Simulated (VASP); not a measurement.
# Ga3SbSe4 (P3m1) in VASP: single point with PBE

Aim: the single point of Ga3SbSe4 with PBE.

Program: VASP 6.6.1. These are calculated values, not measurements. Logs are shortened: lines on timing, memory, paths and dates and some standing lists are left out, and cuts for length are marked.

## (1) The cell of the first run

Symmetry: P3m1, No. 156, trigonal system. The conventional cell has a = 3.980 Å, b = 3.980 Å, c = 15.825 Å, α = 90.00°, β = 90.00°, γ = 120.00°. Ga (site symmetry 3m) has 1 Ga at 2.48 Å and 3 Se at 2.54 Å within 3.3 Å. Ga (site symmetry 3m) has 1 Ga at 2.48 Å and 3 Se at 2.55 Å within 3.3 Å. Ga (site symmetry 3m) has 6 Se at 2.74 to 3.44 Å within 3.6 Å. Within 3.6 Å of Sb (site symmetry 3m) lie 6 Se at 2.77 to 3.03 Å. Within 3.6 Å of Se (site symmetry 3m) lie 3 Ga at 2.74 Å and 3 Sb at 3.03 Å. Within 3.6 Å of Se (site symmetry 3m) lie 3 Sb at 2.77 Å. Se (site symmetry 3m) has 3 Ga at 2.54 Å within 3.3 Å. Within 3.5 Å of Se (site symmetry 3m) lie 6 Ga at 2.55 to 3.44 Å.

## (2) Single point, PBE

Input file INCAR:

```
SYSTEM = Ga3SbSe4
PREC = Accurate
ENCUT = 500
EDIFF = 1E-6
ISMEAR = 0
SIGMA = 0.15
LREAL = .FALSE.
LASPH = .TRUE.
NELM = 120
ALGO = Normal
ISIF = 2
LWAVE = .FALSE.
LCHARG = .FALSE.
GGA = PE
NBANDS = 44
GGA_COMPAT = .FALSE.
```

Input file KPOINTS:

```
Automatic mesh
0
G
  4 4 1
  0 0 0
```

Input file POSCAR:

```
Ga3SbSe4
1.0
    3.9804160367      0.0000000000      0.0000000000
   -1.9902080184      3.4471414054      0.0000000000
    0.0000000000      0.0000000000     15.8245200140
Ga Sb Se
3 1 4
Direct
    0.3333333333      0.6666666667      0.6015110822
    0.3333333333      0.6666666667      0.4449019017
    0.6666666667      0.3333333333      0.2138704630
    0.0000000000      0.0000000000     -0.0053903632
    0.3333333333      0.6666666667      0.1192733447
    0.6666666667      0.3333333333      0.8971985335
    0.0000000000      0.0000000000      0.6693358233
    0.0000000000      0.0000000000      0.3752992147
```

Potentials or basis: VASP PAW PBE potentials, release 64 (Ga_d, Sb, Se).

Launch:

```console
> cat potpaw_PBE.64/Ga_d/POTCAR potpaw_PBE.64/Sb/POTCAR potpaw_PBE.64/Se/POTCAR > POTCAR
> mpirun -np 1 vasp_std > vasp.out
```

OUTCAR:

```text
SYSTEM = Ga3SbSe4
   PREC = Accurate
   ENCUT = 500
   EDIFF = 1E-6
   ISMEAR = 0
   LREAL = .FALSE.
   LASPH = .TRUE.
   NELM = 120
   ISIF = 2
   GGA = PE

 ion  position               nearest neighbor table
   1  0.333  0.667  0.602-   2 2.48   7 2.54   7 2.54   7 2.54
   2  0.333  0.667  0.445-   1 2.48   8 2.55   8 2.55   8 2.55
   3  0.667  0.333  0.214-   5 2.74   5 2.74   5 2.74
   4  0.000  0.000  0.995-   6 2.77   6 2.77   6 2.77   5 3.03   5 3.03   5 3.03
   5  0.333  0.667  0.119-   3 2.74   3 2.74   3 2.74   4 3.03   4 3.03   4 3.03
   6  0.667  0.333  0.897-   4 2.77   4 2.77   4 2.77
   7  0.000  0.000  0.669-   1 2.54   1 2.54   1 2.54
   8  0.000  0.000  0.375-   2 2.55   2 2.55   2 2.55

  LATTYP: Found a hexagonal cell.
 ALAT       =     3.9804160367
 C/A-ratio  =     3.9755944776

  Lattice vectors:

 A1 = (   3.9804160367,   0.0000000000,   0.0000000000)
 A2 = (  -1.9902080184,   3.4471414054,   0.0000000000)
 A3 = (   0.0000000000,   0.0000000000,  15.8245200140)

Analysis of symmetry for initial positions (statically):
=====================================================================
 Subroutine PRICEL returns:
 Original cell was already a primitive cell.

 Routine SETGRP: Setting up the symmetry group for a
 hexagonal supercell.

 Subroutine GETGRP returns: Found  6 space group operations
 (whereof  6 operations were pure point group operations)
 out of a pool of 24 trial point group operations.

The static configuration has the point symmetry C_3v.

Analysis of symmetry for dynamics (positions and initial velocities):
=====================================================================
 Subroutine PRICEL returns:
 Original cell was already a primitive cell.

 Routine SETGRP: Setting up the symmetry group for a
 hexagonal supercell.

 Subroutine GETGRP returns: Found  6 space group operations
 (whereof  6 operations were pure point group operations)
 out of a pool of 24 trial point group operations.

The dynamic configuration has the point symmetry C_3v.

 Subroutine INISYM returns: Found  6 space group operations
 (whereof  6 operations are pure point group operations),
 and found     1 'primitive' translations

----------------------------------------------------------------------------------------

                                     Primitive cell

  volume of cell :     217.1291

  direct lattice vectors                    reciprocal lattice vectors
     3.980416037  0.000000000  0.000000000     0.251230020  0.145047720  0.000000000
    -1.990208018  3.447141405  0.000000000     0.000000000  0.290095439  0.000000000
     0.000000000  0.000000000 15.824520014     0.000000000  0.000000000  0.063193070

  length of vectors
     3.980416037  3.980416037 15.824520014     0.290095439  0.290095439  0.063193070

  position of ions in fractional coordinates (direct lattice)
     0.333333333  0.666666667  0.601511082
     0.333333333  0.666666667  0.444901902
     0.666666667  0.333333333  0.213870463
     0.000000000  0.000000000  0.994609637
     0.333333333  0.666666667  0.119273345
     0.666666667  0.333333333  0.897198534
     0.000000000  0.000000000  0.669335823
     0.000000000  0.000000000  0.375299215

  ion indices of the primitive-cell ions
   primitive index   ion index
                 1           1
                 2           2
                 3           3
                 4           4
                 5           5
                 6           6
                 7           7
                 8           8

----------------------------------------------------------------------------------------

 KPOINTS: Automatic mesh

Automatic generation of k-mesh.
 Grid dimensions read from file:
 generate k-points for:    4    4    1

 Generating k-lattice:

  Cartesian coordinates                     Fractional coordinates (reciprocal lattice)
     0.062807505  0.036261930  0.000000000     0.250000000  0.000000000  0.000000000
     0.000000000  0.072523860  0.000000000     0.000000000  0.250000000  0.000000000
     0.000000000  0.000000000  0.063193070     0.000000000  0.000000000  1.000000000

  Length of vectors
     0.072523860  0.072523860  0.063193070

  Shift w.r.t. Gamma in fractional coordinates (k-lattice)
     0.000000000  0.000000000  0.000000000

 Subroutine IBZKPT returns following result:
 ===========================================

 Found      4 irreducible k-points:

 Following reciprocal coordinates:
            Coordinates               Weight
  0.000000  0.000000  0.000000      1.000000
  0.250000  0.000000  0.000000      6.000000
  0.500000  0.000000  0.000000      3.000000
  0.250000  0.250000  0.000000      6.000000
   k-points           NKPTS =      4   k-points in BZ     NKDIM =      4   number of bands    NBANDS=     44
   number of dos      NEDOS =    301   number of ions     NIONS =      8
   total plane-waves  NPLWV = 108000
   dimension x,y,z NGX =    30 NGY =   30 NGZ =  120
   dimension x,y,z NGXF=    60 NGYF=   60 NGZF=  240
   ions per type =               3   1   4
   NGX,Y,Z   is equivalent  to a cutoff of  12.53, 12.53, 12.61 a.u.
   NGXF,Y,Z  is equivalent  to a cutoff of  25.06, 25.06, 25.21 a.u.
 SYSTEM =  Ga3SbSe4
   PREC   = accura    normal or accurate (medium, high low for compatibility)
   ISTART =      0    job   : 0-new  1-cont  2-samecut
   ICHARG =      2    charge: 1-file 2-atom 10-const
   ISPIN  =      1    spin polarized calculation?
   LNONCOLLINEAR =      F non collinear calculations
   LSORBIT =      F    spin-orbit coupling
   LASPH  =      T    aspherical Exc in radial PAW
   ENCUT  =  500.0 eV  36.75 Ry    6.06 a.u.   7.26  7.26 28.85*2*pi/ulx,y,z
   NELM   =    120;   NELMIN=  2; NELMDL= -5     # of ELM steps
   EDIFF  = 0.1E-05   stopping-criterion for ELM
   LREAL  =      F    real-space projection
   EDIFFG = 0.1E-04   stopping-criterion for IOM
   NSW    =      0    number of steps for IOM
   IBRION =     -1    ionic relax: 0-MD 1-quasi-New 2-CG
   NFREE  =      0    steps in history (QN), initial steepest desc. (CG)
   ISIF   =      2    stress and relaxation
   ISYM   =      2    0-nonsym 1-usesym 2-fastsym
   POTIM  = 0.5000    time-step for ionic-motion
   TEBEG  =    0.0;   TEEND  =   0.0 temperature during run
   PSTRESS=    0.0 pullay stress
   NELECT =      68.0000    total number of electrons
   NUPDOWN=      -1.0000    fix difference up-down
   EMIN   =  10.00;   EMAX   =-10.00  energy-range for DOS
   EFERMI =   0.00;   METHOD = LEGACY
   ISMEAR =     0;   SIGMA  =   0.15  broadening in eV -4-tet -1-fermi 0-gaus
   EFERMI_NEDOS =   21; number of points for ismear=-14 and -15
   IALGO  =     38    algorithm
   IMIX   =      4    mixing-type and parameters
     AMIX     =   0.40;   BMIX     =  1.00
     AMIX_MAG =   1.60;   BMIX_MAG =  1.00
  volume/ion in A,a.u.               =      27.14       183.16
  Fermi-wavevector in a.u.,A,eV,Ry     =   1.111745  2.100893 16.816481  1.235976
  Thomas-Fermi vector in A             =   2.248311
   LORBIT       =      0    0 simple, 1 ext, 2 COOP (PROOUT), +10 PAW based schemes
   GGA     = PE    functional components
   LHFCALC =     F    Hartree Fock is set to
   AEXX    =    0.0000 exact exchange contribution
   IVDW    =     0    specifies the selected vdW correction
   LEPSILON=     F    determine dielectric tensor
   LRPA    =     F    only Hartree local field effects (RPA)
 non-spin polarized calculation
 Gauss-broadening in eV      SIGMA  =   0.15
  energy-cutoff  :      500.00
  volume of cell :      217.13
 maximum number of plane-waves:      5559
 NGX is ok and might be reduce to    30
   NGX = 15   NGY = 15   NGZ = 57

 number of electron      68.0000006 magnetization

 Free energy of the ion-electron system (eV)
  ---------------------------------------------------
  ext. energy  EPLUGINS =         0.00000000
  ---------------------------------------------------
  free energy    TOTEN  =       -30.05255985 eV

  energy without entropy =      -30.05230408  energy(sigma->0) =      -30.05243197

 E-fermi :   3.5496     XC(G=0):  -8.9718

 val. band max:        3.1997046515   @ k =   0.2500   0.0000   0.0000
 cond. band min:       3.8420537601   @ k =   0.0000   0.0000   0.0000
 fundamental gap:      0.6423491086
 Fermi energy:         3.5495936018

 k-point     1 :       0.0000    0.0000    0.0000
  band No.  band energies     occupation
      1     -11.8942      2.00000
      2     -11.7726      2.00000
      3     -11.7726      2.00000
      4     -11.7226      2.00000
      5     -11.7226      2.00000
      6     -11.7170      2.00000
[... 36 lines left out ...]
     43       7.8763      0.00000
     44       7.8763      0.00000

 k-point     2 :       0.2500    0.0000    0.0000
  band No.  band energies     occupation
      1     -11.8943      2.00000
      2     -11.8342      2.00000
      3     -11.7899      2.00000
      4     -11.7704      2.00000
      5     -11.7294      2.00000
      6     -11.7113      2.00000
[... 36 lines left out ...]
     43       7.5357      0.00000
     44       8.3280      0.00000

 k-point     3 :       0.5000    0.0000    0.0000
  band No.  band energies     occupation
      1     -11.9141      2.00000
      2     -11.8601      2.00000
      3     -11.8416      2.00000
      4     -11.7703      2.00000
      5     -11.7356      2.00000
      6     -11.6977      2.00000
[... 36 lines left out ...]
     43       7.4700      0.00000
     44       8.5369      0.00000

 k-point     4 :       0.2500    0.2500    0.0000
  band No.  band energies     occupation
      1     -11.9077      2.00000
      2     -11.8612      2.00000
      3     -11.8381      2.00000
      4     -11.7753      2.00000
      5     -11.7289      2.00000
      6     -11.7054      2.00000
[... 36 lines left out ...]
     43       8.1605      0.00000
     44       8.2408      0.00000

------------------------ aborting loop because EDIFF is reached ----------------------------------------

  FORCE on cell =-STRESS in cart. coord.  units (eV):
  Direction    XX          YY          ZZ          XY          YZ          ZX
  --------------------------------------------------------------------------------------
  -------------------------------------------------------------------------------------
  Total        0.1296082      0.1296082      0.4687138     -0.0000000      0.0000000      0.0000000
  in kB        0.9563677      0.9563677      3.4585992     -0.0000000      0.0000000      0.0000000
  external PRESSURE =       1.7904449 kB  Pullay stress =       0.0000000 kB

 VOLUME and BASIS-vectors are now :
 -----------------------------------------------------------------------------
  energy-cutoff  :      500.00
  volume of cell :      217.13
      direct lattice vectors                 reciprocal lattice vectors
     3.980416037  0.000000000  0.000000000     0.251230020  0.145047720  0.000000000
    -1.990208018  3.447141405  0.000000000     0.000000000  0.290095439  0.000000000
     0.000000000  0.000000000 15.824520014     0.000000000  0.000000000  0.063193070

 POSITION                                       TOTAL-FORCE (eV/Angst)
 -----------------------------------------------------------------------------------
     -0.00000      2.29809      9.51862         0.000000      0.000000     -0.039813
     -0.00000      2.29809      7.04036        -0.000000     -0.000000      0.040167
      1.99021      1.14905      3.38440         0.000000      0.000000      0.006980
      0.00000      0.00000     15.73922         0.000000      0.000000      0.028685
     -0.00000      2.29809      1.88744         0.000000     -0.000000     -0.006936
      1.99021      1.14905     14.19774         0.000000      0.000000     -0.031949
      0.00000      0.00000     10.59192        -0.000000      0.000000      0.043350
      0.00000      0.00000      5.93893         0.000000     -0.000000     -0.040484
 -----------------------------------------------------------------------------------
    total drift:                               -0.000001      0.000000      0.001623

  FREE ENERGIE OF THE ION-ELECTRON SYSTEM (eV)
  ---------------------------------------------------
  free  energy   TOTEN  =       -30.0525598508 eV

  energy  without entropy=      -30.0523040815  energy(sigma->0) =      -30.05243197
```

It took 86 s on 1 thread of Intel Xeon (Emerald Rapids), shared host; peak memory 0.32 GiB.

What came out:

- Free energy: -30.0526 eV
- Pressure: 0.2 GPa
- Largest force: 0.043 eV/Å
- Band gap on the k mesh: 0.64 eV (least direct gap 0.81 eV)

Forces in eV/Å, atoms in the order of the input:
```
Ga   0.000  0.000 -0.040
Ga   0.000  0.000  0.040
Ga   0.000  0.000  0.007
Sb   0.000  0.000  0.029
Se   0.000  0.000 -0.007
Se   0.000  0.000 -0.032
Se   0.000  0.000  0.043
Se   0.000  0.000 -0.040
```

Caveat: the k points lie up to 0.46 Å⁻¹ apart; spin-orbit coupling is left out, which moves the levels of the heavy elements; this functional lacks dispersion, which binds layers or chains, so the pressure and a relaxed spacing across them are unreliable. A k mesh can miss the band edges.
